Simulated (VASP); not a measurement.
Calculation: rev-vdW-DF2, VASP's PBE PAW potentials (set 64) (plane waves; VASP).

The input files of a VASP run:

POSCAR:
```
Ge
1.0
  0.0000000000   2.8609584076   2.8609584076
  2.8609584076   0.0000000000   2.8609584076
  2.8609584076   2.8609584076   0.0000000000
Ge
2
direct
  0.0000000000   0.0000000000   0.0000000000
  0.2500000000   0.2500000000   0.2500000000
```

### INCAR
```
SYSTEM  =  Ge
PREC  =  Accurate; ENCUT  =  520; LREAL  =  .FALSE.
LASPH  =  .TRUE.
EDIFF  =  1E-6; NELM  =  100; ALGO  =  Normal
LMAXMIX  =  4
ISMEAR  =  1; SIGMA  =  0.1
GGA  =  MK; LUSE_VDW  =  .TRUE.; AGGAC  =  0.0
PARAM1  =  0.1234568; PARAM2  =  0.7114; ZAB_VDW  =  -1.8867
IBRION  =  2; NSW  =  60; ISIF  =  3
EDIFFG  =  -0.01
LWAVE  =  .FALSE.; LCHARG  =  .FALSE.
```

KPOINTS:
```
Automatic
0
Gamma
 10 10 10
```

POTCAR, in this order: Ge_d (PBE.64 set). Program: vasp_std.

Output of the run:

OSZICAR:
```
       N       E                     dE             d eps       ncg     rms          rms(c)
DAV:   1     0.171143873671E+03    0.17114E+03   -0.15380E+04  1712   0.417E+03
DAV:   2     0.182560347418E+02   -0.15289E+03   -0.15060E+03  1692   0.549E+02
DAV:   3    -0.256183758074E+01   -0.20818E+02   -0.20666E+02  1880   0.149E+02
DAV:   4    -0.320452054241E+01   -0.64268E+00   -0.64143E+00  1932   0.302E+01
DAV:   5    -0.321551067688E+01   -0.10990E-01   -0.10988E-01  1858   0.414E+00    0.291E+00
DAV:   6    -0.314843793373E+01    0.67073E-01   -0.30785E-02  1838   0.141E+00    0.174E+00
DAV:   7    -0.311049681820E+01    0.37941E-01   -0.73881E-02  1826   0.216E+00    0.145E-01
DAV:   8    -0.311165478369E+01   -0.11580E-02   -0.45656E-03  1822   0.839E-01    0.560E-02
DAV:   9    -0.311166581697E+01   -0.11033E-04   -0.15275E-04  1960   0.180E-01    0.122E-02
DAV:  10    -0.311166908270E+01   -0.32657E-05   -0.23622E-05  1948   0.825E-02    0.560E-03
DAV:  11    -0.311166946957E+01   -0.38687E-06   -0.31815E-06  1602   0.303E-02
   1 F= -.31116695E+01 E0= -.31116718E+01  d E =-.311167E+01
```

**OUTCAR**
```
------------------------ aborting loop because EDIFF is reached ----------------------------------------
  FORCE on cell =-STRESS in cart. coord.  units (eV):
  Direction    XX          YY          ZZ          XY          YZ          ZX
  --------------------------------------------------------------------------------------
  Total        0.0144434      0.0144434      0.0144434      0.0000000      0.0000000      0.0000000
  in kB        0.4940992      0.4940992      0.4940992      0.0000000      0.0000000      0.0000000
  external PRESSURE =       0.4940992 kB  Pullay stress =       0.0000000 kB
  volume of cell :       46.83
      direct lattice vectors                 reciprocal lattice vectors
     0.000000000  2.860958408  2.860958408    -0.174766609  0.174766609  0.174766609
     2.860958408  0.000000000  2.860958408     0.174766609 -0.174766609  0.174766609
     2.860958408  2.860958408  0.000000000     0.174766609  0.174766609 -0.174766609
 POSITION                                       TOTAL-FORCE (eV/Angst)
 -----------------------------------------------------------------------------------
      0.00000      0.00000      0.00000        -0.000000      0.000000      0.000000
      1.43048      1.43048      1.43048         0.000000     -0.000000     -0.000000
 -----------------------------------------------------------------------------------
    total drift:                                0.000000     -0.000000      0.000000
  FREE ENERGIE OF THE ION-ELECTRON SYSTEM (eV)
  ---------------------------------------------------
  free  energy   TOTEN  =        -3.1116694696 eV

  energy  without entropy=       -3.1116763757  energy(sigma->0) =       -3.11167177

 reached required accuracy - stopping structural energy minimisation
```
(Selected blocks of OUTCAR.)

**OUTCAR**
```
 val. band max:        4.3414157660   @ k =   0.1000   0.0000   0.0000

 cond. band min:       4.5613835712   @ k =   0.0000   0.0000   0.0000


 Fermi energy:         4.5502372350

 k-point     1 :       0.0000    0.0000    0.0000
  band No.  band energies     occupation
      1     -20.2572      2.00000
      2     -20.2572      2.00000
      3     -20.2572      2.00000
      4     -20.2230      2.00000
      5     -20.2230      2.00000
      6     -20.0307      2.00000
      7     -20.0307      2.00000
      8     -20.0307      2.00000
      9     -20.0198      2.00000
     10     -20.0198      2.00000
     11      -7.9801      2.00000
     12       4.1662      2.00000
     13       4.5614      0.81264
     14       4.5614      0.81264
     15       4.5614      0.81257
     16       7.0838      0.00000
     17       7.0838      0.00000
     18       7.0838      0.00000

 k-point     2 :       0.1000    0.0000    0.0000
  band No.  band energies     occupation
      1     -20.2624      2.00000
      2     -20.2624      2.00000
      3     -20.2557      2.00000
      4     -20.2159      2.00000
      5     -20.2159      2.00000
      6     -20.0392      2.00000
      7     -20.0392      2.00000
      8     -20.0325      2.00000
      9     -20.0125      2.00000
     10     -20.0125      2.00000
     11      -7.8622      2.00000
     12       2.5745      2.00000
     13       4.3414      2.01190
     14       4.3414      2.01190
     15       5.3580     -0.00000
     16       7.3788      0.00000
     17       7.3789      0.00000
     18       7.6044      0.00000

 k-point     3 :       0.2000    0.0000    0.0000
  band No.  band energies     occupation
      1     -20.2705      2.00000
      2     -20.2705      2.00000
      3     -20.2517      2.00000
      4     -20.2030      2.00000
      5     -20.2030      2.00000
      6     -20.0503      2.00000
      7     -20.0503      2.00000
      8     -20.0371      2.00000
      9     -20.0039      2.00000
...
```

The compound is Ge in the diamond structure. It was relaxed first. The start is the result of an earlier pass. At this level Ge comes out without a gap, though real Ge is a semiconductor: the threefold level at Γ is partly filled, so the printed "val. band max" and "cond. band min" don't bound a gap.
